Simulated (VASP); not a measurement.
Computed with r2SCAN meta-GGA, VASP's PBE PAW potentials (set 64) (plane waves; VASP 6.6.1).

VASP ran on this input.

INCAR:
```
# general
SYSTEM  = MnSb
PREC    = Accurate
ENCUT   = 400
LREAL   = .FALSE.
LASPH   = .TRUE.

# electronic loop
EDIFF   = 1E-6
NELM    = 100
ALGO    = Normal
LMAXMIX = 4
LMIXTAU = .TRUE.

# smearing
ISMEAR  = 1
SIGMA   = 0.1

# functional
METAGGA = R2SCAN

# spin
ISPIN   = 2
MAGMOM  = 2*3.8 2*-0.2

# ions
IBRION  = 2
NSW     = 60
ISIF    = 3
EDIFFG  = -0.02

# output
LWAVE   = .FALSE.
LCHARG  = .FALSE.
LORBIT  = 10
```

POSCAR:
```
MnSb
1
    2.0683287692    -3.5824505968    -0.0000000000
    2.0683287692     3.5824505968     0.0000000000
   -0.0000000000    -0.0000000000     5.7447173647
Mn Sb
2 2
Direct
  0.0000000000   0.0000000000   0.5000000000
  0.0000000000   0.0000000000   1.0000000000
  0.3333330000   0.6666670000   0.2500000000
  0.6666670000   0.3333330000   0.7500000000
```

**KPOINTS**
```
Automatic mesh
0
Gamma
8 8 5
0 0 0
```

POTCAR, in this order: Mn_pv Sb (PBE.64 set). Program: vasp_std.

Output

**OSZICAR**
```
       N       E                     dE             d eps       ncg     rms          rms(c)
DAV:   1     0.219396520947E+03    0.21940E+03   -0.17401E+04  3632   0.117E+03
DAV:   2    -0.737688521376E+02   -0.29317E+03   -0.28334E+03  3252   0.353E+02
DAV:   3    -0.886609608537E+02   -0.14892E+02   -0.14532E+02  3680   0.884E+01
DAV:   4    -0.889649495085E+02   -0.30399E+00   -0.30323E+00  3494   0.125E+01
DAV:   5    -0.889716138905E+02   -0.66644E-02   -0.66638E-02  3618   0.213E+00    0.147E+01
DAV:   6    -0.855062502960E+02    0.34654E+01   -0.30872E+01  3384   0.616E+01    0.181E+01
DAV:   7    -0.822129737050E+02    0.32933E+01   -0.60055E+00  3252   0.295E+01    0.615E+00
DAV:   8    -0.818697665230E+02    0.34321E+00   -0.83893E-01  3310   0.643E+00    0.380E+00
DAV:   9    -0.817464354800E+02    0.12333E+00   -0.34470E-01  3330   0.454E+00    0.173E+00
DAV:  10    -0.819458620206E+02   -0.19943E+00   -0.11111E-01  3216   0.276E+00    0.751E-01
DAV:  11    -0.819861731089E+02   -0.40311E-01   -0.23551E-02  3406   0.103E+00    0.268E-01
DAV:  12    -0.819940208144E+02   -0.78477E-02   -0.57067E-03  3270   0.492E-01    0.120E-01
DAV:  13    -0.819948476813E+02   -0.82687E-03   -0.72651E-04  3392   0.156E-01    0.685E-02
DAV:  14    -0.819949137500E+02   -0.66069E-04   -0.12774E-04  3274   0.841E-02    0.416E-02
DAV:  15    -0.819948960783E+02    0.17672E-04   -0.98231E-05  3200   0.651E-02    0.272E-02
DAV:  16    -0.819949315964E+02   -0.35518E-04   -0.64226E-06  3332   0.225E-02    0.184E-02
DAV:  17    -0.819949517582E+02   -0.20162E-04   -0.10755E-05  3208   0.230E-02    0.409E-03
DAV:  18    -0.819949669200E+02   -0.15162E-04   -0.20052E-06  2490   0.995E-03    0.166E-03
DAV:  19    -0.819949653328E+02    0.15872E-05   -0.14818E-07  1644   0.283E-03    0.635E-04
DAV:  20    -0.819949656421E+02   -0.30935E-06   -0.22821E-08  1630   0.108E-03
   1 F= -.81994966E+02 E0= -.81994936E+02  d E =-.819950E+02  mag=     7.2645
```

File OUTCAR:
```
------------------------ aborting loop because EDIFF is reached ----------------------------------------
  FORCE on cell =-STRESS in cart. coord.  units (eV):
  Direction    XX          YY          ZZ          XY          YZ          ZX
  --------------------------------------------------------------------------------------
  Total        0.0350563      0.0350563      0.0024089      0.0000000      0.0000000     -0.0000000
  in kB        0.6597482      0.6597482      0.0453353      0.0000000      0.0000000     -0.0000000
  external PRESSURE =       0.4549439 kB  Pullay stress =       0.0000000 kB
  volume of cell :       85.13
      direct lattice vectors                 reciprocal lattice vectors
     2.068328769 -3.582450597  0.000000000     0.241741065 -0.139569266  0.000000000
     2.068328769  3.582450597  0.000000000     0.241741065  0.139569266  0.000000000
     0.000000000  0.000000000  5.744717365     0.000000000  0.000000000  0.174072968
 POSITION                                       TOTAL-FORCE (eV/Angst)
 -----------------------------------------------------------------------------------
      0.00000      0.00000      2.87236         0.000000      0.000000      0.000000
      0.00000      0.00000      0.00000         0.000000      0.000000      0.000000
      2.06833      1.19415      1.43618         0.000000      0.000000     -0.000000
      2.06833     -1.19415      4.30854        -0.000000     -0.000000      0.000000
 -----------------------------------------------------------------------------------
    total drift:                                0.000000      0.000000     -0.000000
  FREE ENERGIE OF THE ION-ELECTRON SYSTEM (eV)
  ---------------------------------------------------
  free  energy   TOTEN  =       -81.9949656421 eV

  energy  without entropy=      -81.9948752561  energy(sigma->0) =      -81.99493551

 total charge

# of ion       s       p       d       tot
------------------------------------------
    1        0.296   6.226   4.982  11.505
    2        0.296   6.226   4.982  11.505
    3        1.127   1.316   0.040   2.483
    4        1.127   1.316   0.040   2.483
--------------------------------------------------
tot          2.846  15.085  10.045  27.976

 magnetization (x)

# of ion       s       p       d       tot
------------------------------------------
    1        0.043   0.032   3.703   3.777
    2        0.043   0.032   3.703   3.777
    3        0.012  -0.203   0.004  -0.186
    4        0.012  -0.203   0.004  -0.186
--------------------------------------------------
tot          0.109  -0.341   7.414   7.182

 reached required accuracy - stopping structural energy minimisation
```
(Selected blocks of OUTCAR.)

The compound is MnSb in the NiAs type structure. It was relaxed first. The start is the result of an earlier pass.
